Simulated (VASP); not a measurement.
All values below come from PBE GGA, VASP's PBE PAW potentials (set 64) (plane waves; VASP).

A VASP calculation is set up with these files.

INCAR:
```
# general
SYSTEM =Ho
PREC   =Accurate
ENCUT  =400
LREAL  =.FALSE.
LASPH  =.TRUE.

# electronic loop
EDIFF  =1E-6
NELM   =100
ALGO   =Normal
LMAXMIX=6

# smearing
ISMEAR =1
SIGMA  =0.1

# functional
GGA    =PE

# ions
ISIF   =2

# output
LWAVE  =.FALSE.
LCHARG =.FALSE.
```

File KPOINTS:
```
Automatic mesh
0
Gamma
11 11 6
0 0 0
```

POSCAR:
```
Ho
1.0
  1.7920320000  -3.0155200000   0.0000000000
  1.7920320000   3.0155200000   0.0000000000
  0.0000000000   0.0000000000   5.7339500000
Ho
2
Cartesian
  1.7920320000   1.0051753437   1.4334875000
  1.8499755627  -1.0051753437   4.3004625000
```

POTCAR, in this order: Ho_3 (PBE.64 set). Program: vasp_std.

The resulting files:

File OSZICAR:
```
       N       E                     dE             d eps       ncg     rms          rms(c)
DAV:   1     0.567267335289E+02    0.56727E+02   -0.76187E+03  7644   0.108E+03
DAV:   2    -0.531156579249E+01   -0.62038E+02   -0.60734E+02  9455   0.449E+02
DAV:   3    -0.883374250337E+01   -0.35222E+01   -0.32844E+01 10739   0.742E+01
DAV:   4    -0.899266010842E+01   -0.15892E+00   -0.15238E+00 10868   0.104E+01
DAV:   5    -0.899709049865E+01   -0.44304E-02   -0.44135E-02 10680   0.176E+00    0.240E+01
DAV:   6    -0.899871560919E+01   -0.16251E-02   -0.25213E-02 10615   0.207E+00    0.143E+01
DAV:   7    -0.900768233559E+01   -0.89667E-02   -0.45710E-02 10035   0.289E+00    0.297E-01
DAV:   8    -0.900739377655E+01    0.28856E-03   -0.28153E-03  9471   0.574E-01    0.612E-02
DAV:   9    -0.900741050672E+01   -0.16730E-04   -0.21056E-04 10695   0.168E-01    0.315E-02
DAV:  10    -0.900740429875E+01    0.62080E-05   -0.24572E-05 10678   0.532E-02    0.379E-02
DAV:  11    -0.900740496512E+01   -0.66637E-06   -0.13621E-06  6098   0.138E-02
   1 F= -.90074050E+01 E0= -.90077678E+01  d E =0.108858E-02
```

**OUTCAR**
```
------------------------ aborting loop because EDIFF is reached ----------------------------------------
  FORCE on cell =-STRESS in cart. coord.  units (eV):
  Direction    XX          YY          ZZ          XY          YZ          ZX
  --------------------------------------------------------------------------------------
  Total        0.1693802      0.8813797     -0.5100597     -0.0570711      0.0000000      0.0000000
  in kB        4.3790653     22.7867170    -13.1868083     -1.4754858      0.0000000      0.0000000
  external PRESSURE =       4.6596580 kB  Pullay stress =       0.0000000 kB
  volume of cell :       61.97
      direct lattice vectors                 reciprocal lattice vectors
     1.792032000 -3.015520000  0.000000000     0.279012875 -0.165808882  0.000000000
     1.792032000  3.015520000  0.000000000     0.279012875  0.165808882  0.000000000
     0.000000000  0.000000000  5.733950000     0.000000000  0.000000000  0.174399847
 POSITION                                       TOTAL-FORCE (eV/Angst)
 -----------------------------------------------------------------------------------
      1.79203      1.00518      1.43349         0.067825      0.031328      0.000000
      1.84998     -1.00518      4.30046        -0.067825     -0.031328      0.000000
 -----------------------------------------------------------------------------------
    total drift:                                0.000005      0.000000      0.000000
  FREE ENERGIE OF THE ION-ELECTRON SYSTEM (eV)
  ---------------------------------------------------
  free  energy   TOTEN  =        -9.0074049651 eV

  energy  without entropy=       -9.0084935449  energy(sigma->0) =       -9.00776783
```
(Selected blocks of OUTCAR.)

OUTCAR:
```
 val. band max:        3.0435021246   @ k =   0.0000   0.3636   0.5000

 cond. band min:       3.0466588707   @ k =   0.1818   0.1818   0.1667


 Fermi energy:         3.0451586876

 k-point     1 :       0.0000    0.0000    0.0000
  band No.  band energies     occupation
      1     -21.2518      2.00000
      2     -20.7173      2.00000
      3     -20.6984      2.00000
      4     -20.6293      2.00000
      5     -20.6126      2.00000
      6     -20.6060      2.00000
      7      -2.2893      2.00000
      8       0.7282      2.00000
      9       3.9375     -0.00000
     10       4.7590     -0.00000
     11       4.9865     -0.00000
     12       5.2063      0.00000
     13       5.4231      0.00000

 k-point     2 :       0.0909    0.0000    0.0000
  band No.  band energies     occupation
      1     -21.2350      2.00000
      2     -20.7544      2.00000
      3     -20.7108      2.00000
      4     -20.6625      2.00000
      5     -20.6243      2.00000
      6     -20.6131      2.00000
      7      -2.0889      2.00000
      8       0.9326      2.00000
      9       3.7497     -0.00000
     10       4.3761     -0.00000
     11       5.1497      0.00000
     12       5.3129      0.00000
     13       5.4692      0.00000

 k-point     3 :       0.0000    0.0909    0.0000
  band No.  band energies     occupation
      1     -21.2360      2.00000
      2     -20.7458      2.00000
      3     -20.7194      2.00000
      4     -20.6670      2.00000
      5     -20.6196      2.00000
      6     -20.6119      2.00000
      7      -2.0897      2.00000
      8       0.9282      2.00000
      9       3.7330     -0.00000
     10       4.4005     -0.00000
     11       5.2087      0.00000
     12       5.2304      0.00000
     13       5.4197      0.00000

 k-point     4 :       0.1818    0.0000    0.0000
  band No.  band energies     occupation
      1     -21.1870      2.00000
      2     -20.8548      2.00000
      3     -20.7666      2.00000
...
```

The 4f electrons are frozen in the core of the lanthanide potential, so 4f levels, which can set the real gap, and their magnetism are missing.

The compound is Ho in the hcp structure. The cell was not relaxed at this level, atoms are displaced from their ideal sites.
